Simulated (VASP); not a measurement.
Input:

```xyz
2
Lattice="0.0000 2.0020 2.0020 2.0020 0.0000 2.0020 2.0020 2.0020 0.0000" Properties=species:S:1:pos:R:3 pbc="T T T"
Li     0.0000     0.0000     0.0000
F      2.0020     2.0020     2.0020
```

The numbers are results of PBEsol GGA, VASP's PBE PAW potentials (set 64) (plane waves; VASP), not measurements. Settings: 600 eV cut-off, 14×14×14 Γ-centred mesh, Gaussian smearing of 0.050 eV, potentials Li_sv F.

Stress in GPa, positive for a compressed cell; the cube axes lie along x, y and z, and the ions stay on their sites. At this cut-off the stresses carry a nearly constant basis-set (Pulay) offset: the unstrained cell reads as under tension, although a slight stretch lowers its energy. The offset cancels in differences from the unstrained row.

```csv
strain,σxx,σyy,σzz
none,-0.34,-0.34,-0.34
εzz = +0.5 %,-0.56,-0.56,-0.98
εzz = -0.5 %,-0.11,-0.11,0.34
εzz = +1.0 %,-0.78,-0.78,-1.58
εzz = -1.0 %,0.15,0.15,1.09
εzz = +1.5 %,-0.99,-0.99,-2.14
εzz = -1.5 %,0.38,0.38,1.86
εzz = +2.0 %,-1.20,-1.20,-2.66
εzz = -2.0 %,0.63,0.63,2.68
```

Fit C11 and C12 to these rows, and predict the stress for εzz = +3.0 %.

Least squares on Δσ_i = −C11 ε_i − C12 (ε_j + ε_k) over all components shown gives C11 = 133 GPa and C12 = 46 GPa, and so σxx, σyy, σzz = -1.71, -1.71, -4.34 GPa. The run gave -1.60, -1.60, -3.61 GPa; the difference holds the non-linear terms and numerical noise.

Left out are shears, moved atoms, failed runs and, from the fit, strains of 2.5 % or more.

The compound is LiF in the rock salt structure.
